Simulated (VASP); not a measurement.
Runs of VASP 6.6.1 on AcSb. It takes space group P-6m2 (No. 187, hexagonal). The conventional cell has a = 4.680 Å, b = 4.680 Å, c = 4.299 Å, α = 90.00°, β = 90.00°, γ = 120.00°. Ac (site symmetry -6m2) is surrounded by 6 Sb at 3.45 Å. Around Sb (site symmetry -6m2) lie 6 Ac at 3.45 Å. The cell comes from a database or a generator and needn't be the stable form of this composition.

```tsv
task	cell	k mesh	cutoff (eV)	gap on the mesh (eV)	pressure (GPa)
single point	P-6m2, 40.77 Å³/atom	6 × 6 × 4	520	(a)	-1.1
relaxation of shape and atoms at fixed volume	relaxed at fixed volume	8 × 8 × 8	600	0.06	0.0
single point	P-6m2, 39.65 Å³/atom	8 × 8 × 8	520	0.06	0.0
relaxation of shape and atoms at fixed volume	relaxed at fixed volume	6 × 6 × 4	600	0.03	-1.1
single point	P-6m2, 41.17 Å³/atom	6 × 6 × 4	520	0.17	-2.0
```

Alike in all rows: level PBE; potentials or basis VASP PAW PBE potentials, release 64 (Ac, Sb); no spin polarisation; smearing gaussian 0.05 eV.

Fill in the values left out.

(a) 0.04.

Caveats: spin-orbit coupling is left out, which moves the levels of the heavy elements.

A k mesh can miss the band edges, and the runs leave out spin-orbit coupling on Ac, Sb.

Wall times with 2 atoms in the input: PBE single point (3 runs), 18 to 32 s each; PBE cell relaxation (2 runs), 48 to 49 s each. They ran on one MPI rank of Intel Xeon Platinum 8488C (Sapphire Rapids). Launch command: `mpirun -np 1 vasp_std > vasp.out`. Each time covers all that its run computed. The hosts were shared, so the times are rough.
